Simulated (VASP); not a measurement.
Level of theory: PBEsol GGA, VASP's PBE PAW potentials (set 64) (plane waves; VASP 6.6.1).

VASP input:

**KPOINTS**
```
Regular mesh
0
G
 7 7 4
0 0 0
```

**INCAR**
```
SYSTEM=TiS2
PREC=Accurate; ENCUT=300; LREAL=.FALSE.
LASPH=.TRUE.
EDIFF=1E-6; NELM=100; ALGO=Normal
LMAXMIX=4
ISMEAR=-1; SIGMA=0.1
GGA=PS
ISIF=2
LWAVE=.FALSE.; LCHARG=.FALSE.
```

POSCAR:
```
TiS2
1.0
  1.7430220000  -3.0190020000   0.0000000000
  1.7430220000   3.0190020000   0.0000000000
  0.0000000000   0.0000000000   5.8271100000
Ti S
1 2
direct
  0.0000000000   0.0000000000   0.0000000000
  0.3333330000   0.6666670000   0.2500000000
  0.6666670000   0.3333330000   0.7500000000
```

POTCAR, in this order: Ti_sv S (PBE.64 set). Program: vasp_std.

At this cut-off the stress carries a Pulay error, which pulls relaxed volumes low.

Task: What does the run give for the energy per atom (σ→0), pressure, band gap (on the k-mesh)?

Result: 
The energy per atom (σ→0) is -6.981 eV/atom and the band gap (on the k-mesh) is none (metal, semimetal or under 0.01 eV). The pressure comes out as -8.88 GPa.

**OSZICAR**
```
...
DAV:  10    -0.209559066209E+02    0.48512E-02   -0.78105E-02  1248   0.207E+00    0.422E-01
DAV:  11    -0.209596083621E+02   -0.37017E-02   -0.51933E-02  1304   0.146E+00    0.484E-01
DAV:  12    -0.209554327765E+02    0.41756E-02   -0.25111E-02  1312   0.105E+00    0.445E-02
DAV:  13    -0.209554792322E+02   -0.46456E-04   -0.20657E-04   968   0.113E-01    0.402E-02
DAV:  14    -0.209554610095E+02    0.18223E-04   -0.10207E-04  1416   0.642E-02    0.127E-02
DAV:  15    -0.209554582565E+02    0.27530E-05   -0.58347E-06  1016   0.151E-02    0.845E-03
DAV:  16    -0.209554581026E+02    0.15390E-06   -0.46677E-07   648   0.471E-03
   1 F= -.20955458E+02 E0= -.20942681E+02  d E =-.255552E-01
```

The structure is a typed TiS2 crystal (P-3m1). The cell was not relaxed at this level. The run is one of a series of settings (GGA = PS against the base run), some of them coarse on purpose.
